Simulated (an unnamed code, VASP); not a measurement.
# Al3Ga4N7 (GaN/AlN (0001) stack, 8 and 6 bilayers, on GaN) in two plane-wave programs, part 2 of 2

Wanted: the spread between two codes on one cell, functional and k mesh. Of the first pair: The structure shown is the start of the unnamed-code relaxation below; VASP solves that cell, so the two are compared at the walk's first step.

VASP 6.6.1 and the unnamed code.

So far: The structure; the unnamed code: relaxation, PBE.

## (3) VASP: single point, PBE, start cell, pair 1

Level of this step: PBE; plane waves and PAW (Ga_d, N, Al) (VASP).

The same cell, functional, mesh and smearing now go to VASP, with its own data sets.

Lines of VASP's logs that name or quote its potential files are left out.

INCAR

```
SYSTEM = Al3Ga4N7
PREC = Accurate
ENCUT = 520
EDIFF = 1E-06
NELM = 120
ISMEAR = -1
SIGMA = 0.025
LREAL = Auto
ALGO = Normal
GGA = PE
NBANDS = 464
LORBIT = 11
LWAVE = .FALSE.
LCHARG = .FALSE.
ISIF = 2
LASPH = .TRUE.
GGA_COMPAT = .FALSE.
EFERMI = MIDGAP
KPAR = 4
```

POSCAR

```
Al3Ga4N7
1.0
    6.4400000000      0.0000000000      0.0000000000
   -3.2200000000      5.5772000000      0.0000000000
    0.0000000000      0.0000000000     35.9600000000
Ga N Al
32 56 24
Direct
    0.1669170342      0.3352936958      0.0178893215
    0.0005891522      0.9959298573      0.0913403782
    0.1675517958      0.3366563867      0.1635595106
    0.0025688941      0.0021874776      0.2365211346
    0.1670083031      0.3301656745      0.3098887653
    0.9966343293      0.9960015779      0.3824499444
    0.1605956049      0.3310980420      0.4547608454
    0.9994652351      0.0025640106      0.5277586207
    0.1664787346      0.8354729972      0.0178698554
    0.0004132887      0.4984042172      0.0904588432
    0.1688553741      0.8378039159      0.1635289210
    0.9993495378      0.4981711253      0.2355812013
    0.1630057815      0.8304525568      0.3090294772
    0.0009055514      0.4987986803      0.3830700779
    0.1674001124      0.8334648211      0.4549694105
    0.9965277842      0.4985835186      0.5275305895
    0.6657589073      0.3317973177      0.0176612903
    0.4984567670      0.9984042172      0.0905812013
    0.6695755322      0.3359212508      0.1636512792
    0.5001007518      0.9962884602      0.2359788654
    0.6691269802      0.3358316001      0.3091991101
    0.5036600113      0.0021336872      0.3818798665
    0.6700223726      0.3378397762      0.4542408231
    0.4984565153      0.0009502976      0.5279199110
    0.6727863800      0.8330882880      0.0171106785
    0.5049803581      0.5017930144      0.0913292547
    0.6699067688      0.8369253389      0.1635400445
    0.5025063580      0.5042673743      0.2365906563
    0.6674950063      0.8381266585      0.3091907675
    0.5001521078      0.5011116689      0.3828197998
[... 76 atom lines left out ...]
    0.6681551563      0.8370867102      0.5993103448
    0.4999548294      0.4989779818      0.6686206897
    0.6664836181      0.8325324536      0.7380311457
    0.5015744148      0.5003227426      0.8074304783
    0.6634294953      0.8295919099      0.8765906563
    0.4985477051      0.4988345406      0.9472997775
```

KPOINTS

```
Automatic mesh
0
Gamma
3 3 1
0 0 0
```

PAW data sets: Ga_d, N and Al (PBE family, release 64).

Launch:

```console
mpirun -np 16 vasp_std
```

Numbers of over 12 decimals in the logs are rounded to 6 here.

The log of the run:

```text
[banner, memory and clock lines left out]
running   16 mpi-ranks, on    1 nodes
[...]
|                                                                             |
|           W    W    AA    RRRRR   N    N  II  N    N   GGGG   !!!           |
|           W    W   A  A   R    R  NN   N  II  NN   N  G    G  !!!           |
|           W    W  A    A  R    R  N N  N  II  N N  N  G       !!!           |
|           W WW W  AAAAAA  RRRRR   N  N N  II  N  N N  G  GGG   !            |
|           WW  WW  A    A  R   R   N   NN  II  N   NN  G    G                |
|           W    W  A    A  R    R  N    N  II  N    N   GGGG   !!!           |
|                                                                             |
|     For optimal performance we recommend to set                             |
|       NCORE = 2 up to number-of-cores-per-socket                            |
|     NCORE specifies how many cores store one orbital (NPAR=cpu/NCORE).      |
|     This setting can greatly improve the performance of VASP for DFT.       |
|     The default, NCORE=1 might be grossly inefficient on modern             |
|     multi-core architectures or massively parallel machines. Do your        |
|     Unfortunately you need to use the default for GW and RPA                |
|     calculations (for HF NCORE is supported but not extensively tested      |
|     yet).                                                                   |
|                                                                             |

 LDA part: xc-table for (Slater+PW92), standard interpolation
 POSCAR, INCAR and KPOINTS ok, starting setup
[...]
entering main loop
       N       E                     dE             d eps       ncg     rms          rms(c)
DAV:   1     0.134813214729E+05    0.13481E+05   -0.26907E+05  4640   0.258E+03
DAV:   2     0.298640204917E+04   -0.10495E+05   -0.99582E+04  4640   0.769E+02
DAV:   3    -0.357149510266E+03   -0.33436E+04   -0.30966E+04  6080   0.293E+02
DAV:   4    -0.832359294586E+03   -0.47521E+03   -0.46788E+03  6184   0.113E+02
[...]
DAV:  19    -0.744566712893E+03   -0.47759E-05   -0.12331E-04  7416   0.372E-02    0.706E-03
DAV:  20    -0.744566714341E+03   -0.14474E-05   -0.18339E-05  5456   0.186E-02    0.422E-03
DAV:  21    -0.744566714551E+03   -0.20996E-06   -0.49268E-06  3760   0.123E-02
   1 F= -.74456671E+03 E0= -.74456671E+03  d E =-.625584E-15
```

OUTCAR, selected parts (step 3):

```text
  FREE ENERGIE OF THE ION-ELECTRON SYSTEM (eV)
  ---------------------------------------------------
  free  energy   TOTEN  =      -744.5667145507 eV

  energy  without entropy=     -744.5667145507  energy(sigma->0) =     -744.56671455
```

The run ends at a pressure of -3.84 GPa, with forces up to 1.2 eV/Å.

## (4) Comparison

Known differences besides the potentials themselves: the cutoff is 420 eV in the unnamed code and 520 eV in VASP (PREC = Accurate, projectors in real space). Total energies have different zeros and are not compared.

Forces on 10 of the 112 atoms, those with the largest forces and the largest differences (eV/Å; atoms numbered as in POSCAR):

```csv
atom,"unnamed code x, y, z","VASP x, y, z"
Ga14,"-0.167, 0.123, -1.002","-0.164, 0.123, -1.000"
Ga25,"-0.717, 0.060, 0.798","-0.710, 0.059, 0.794"
N46,"-0.120, 0.742, -0.651","-0.120, 0.733, -0.667"
N54,"0.024, 0.067, 0.403","0.024, 0.067, 0.422"
N56,"0.136, 0.851, -0.182","0.137, 0.852, -0.186"
N60,"-0.208, 0.012, -0.193","-0.207, 0.012, -0.211"
N65,"0.187, 0.570, 1.024","0.186, 0.564, 1.022"
N82,"0.034, 0.095, 0.227","0.034, 0.095, 0.247"
Al92,"0.079, 0.516, 0.770","0.078, 0.513, 0.770"
Al111,"0.531, 0.423, 0.511","0.529, 0.421, 0.515"
```

The forces differ by 3.9 meV/Å r.m.s., which is 1.3 % of the r.m.s. force of 0.294 eV/Å (both taken over all components).

## (5) the unnamed code: relaxation, PBE

This run makes the geometry at which the two programs are then compared. The cell compared in this pair holds 1286.70 Å³, against 1291.58 Å³ for the pair before.

The structure compared here is the end of the unnamed-code relaxation.

This is the run of step 2 again, met here at its other cell.

## (6) VASP: single point, PBE, cell relaxed in part, pair 2

The same cell, functional, mesh and smearing now go to VASP, with its own data sets.

Edit INCAR of step 3 so:

```diff
@@ -2,3 +2,3 @@
 PREC = Accurate
-ENCUT = 520
+ENCUT = 600
 EDIFF = 1E-06
```

POSCAR

```
Al3Ga4N7
1.0
    6.4400000000      0.0000000000      0.0000000000
   -3.2200000000      5.5772000000      0.0000000000
    0.0000000000      0.0000000000     35.8240150000
Ga N Al
32 56 24
Direct
    0.1668975000      0.3333400000      0.0168800000
    0.0002350000      0.0000150000      0.0899725000
    0.1669025000      0.3333500000      0.1630900000
    0.0002412500      0.0000275000      0.2362075000
    0.1669000000      0.3333450000      0.3093200000
    0.0002287500      0.0000025000      0.3824400000
    0.1668937500      0.3333325000      0.4555500000
    0.0002150000      0.9999750000      0.5287450000
    0.1668975000      0.8333400000      0.0168800000
    0.0002350000      0.5000150000      0.0899725000
    0.1669025000      0.8333500000      0.1630900000
    0.0002412500      0.5000275000      0.2362075000
    0.1669000000      0.8333450000      0.3093200000
    0.0002287500      0.5000025000      0.3824400000
    0.1668937500      0.8333325000      0.4555500000
    0.0002150000      0.4999750000      0.5287450000
    0.6668975000      0.3333400000      0.0168800000
    0.5002350000      0.0000150000      0.0899725000
    0.6669025000      0.3333500000      0.1630900000
    0.5002412500      0.0000275000      0.2362075000
    0.6669000000      0.3333450000      0.3093200000
    0.5002287500      0.0000025000      0.3824400000
    0.6668937500      0.3333325000      0.4555500000
    0.5002150000      0.9999750000      0.5287450000
    0.6668975000      0.8333400000      0.0168800000
    0.5002350000      0.5000150000      0.0899725000
    0.6669025000      0.8333500000      0.1630900000
    0.5002412500      0.5000275000      0.2362075000
    0.6669000000      0.8333450000      0.3093200000
    0.5002287500      0.5000025000      0.3824400000
[... 76 atom lines left out ...]
    0.6668800000      0.8333050000      0.5998625000
    0.5002137500      0.4999725000      0.6690375000
    0.6668825000      0.8333100000      0.7381600000
    0.5002112500      0.4999675000      0.8072800000
    0.6668837500      0.8333125000      0.8764000000
    0.5002262500      0.4999975000      0.9454950000
```

KPOINTS is that of step 3.

Launch:

```console
mpirun -np 16 vasp_std
```

The log of the run:

```text
[banner, memory and clock lines left out]
running   16 mpi-ranks, on    1 nodes
[...]
[... a notice as in an earlier step ...]

 LDA part: xc-table for (Slater+PW92), standard interpolation
 POSCAR, INCAR and KPOINTS ok, starting setup
[...]
entering main loop
       N       E                     dE             d eps       ncg     rms          rms(c)
DAV:   1     0.145826874759E+05    0.14583E+05   -0.28994E+05  3712   0.282E+03
DAV:   2     0.326298655504E+04   -0.11320E+05   -0.10722E+05  3712   0.848E+02
DAV:   3    -0.302132022930E+03   -0.35651E+04   -0.33127E+04  4768   0.317E+02
DAV:   4    -0.821486185096E+03   -0.51935E+03   -0.50988E+03  4776   0.122E+02
[...]
DAV:  18    -0.745319069537E+03   -0.40185E-06   -0.38219E-05  5088   0.233E-02    0.215E-02
DAV:  19    -0.745319064472E+03    0.50649E-05   -0.25817E-05  5424   0.200E-02    0.582E-03
DAV:  20    -0.745319064330E+03    0.14142E-06   -0.86435E-06  4280   0.107E-02
   1 F= -.74531906E+03 E0= -.74531906E+03  d E =-.657468E-15
```

Parts of OUTCAR (step 6):

```text
  FREE ENERGIE OF THE ION-ELECTRON SYSTEM (eV)
  ---------------------------------------------------
  free  energy   TOTEN  =      -745.3190643302 eV

  energy  without entropy=     -745.3190643302  energy(sigma->0) =     -745.31906433
```

The run ends at a pressure of -3.52 GPa, with forces up to 0.018 eV/Å.

## (7) Side by side

What differs besides the data sets and the points named for the pairs above, as far as they apply: the cutoff is 420 eV in the unnamed code and 600 eV in VASP (PREC = Accurate, projectors in real space). Total energies have different zeros and are not compared.

The two programs side by side:

```
              quantity  unnamed  VASP  difference
        pressure (GPa)   -3.32  -3.52       +0.20
gap on the k mesh (eV)   1.724  1.721      +0.003
```

The largest component of a force difference here is 19 meV/Å. A gap on the mesh is an upper bound, since the band edges may lie between its points.

## (8) Summary of results

| Item | Value |
| --- | --- |
| r.m.s. force difference (single point, PBE, start cell, pair 1) | 1.3 % of the r.m.s. force |
| difference in gap on the k mesh (single point, PBE, cell relaxed in part, pair 2) | 0.0031 eV |

What this shows: The r.m.s. force difference is 1.3 % of the r.m.s. force (single point, PBE, start cell, pair 1), within the 3 % picked in this series as the mark of a large difference. Such differences can come from data sets, numerical settings and the points named under the comparisons, not from the functional's error against experiment.

[Lines on the potential files, build, host, timing and source positions are cut from VASP's logs without a mark.]

[Logs are printed without paths, hosts, clocks, repeated set-up lines and the standing remarks that a program may print on its own settings, such as how far it seeks lower states.]

[Hosts, paths, dates, database ids (printed as entryN), source tags and the programs' standing remarks are cut or masked in the printed files.]

[VASP runs that did not converge can be left out without a line of their own.]
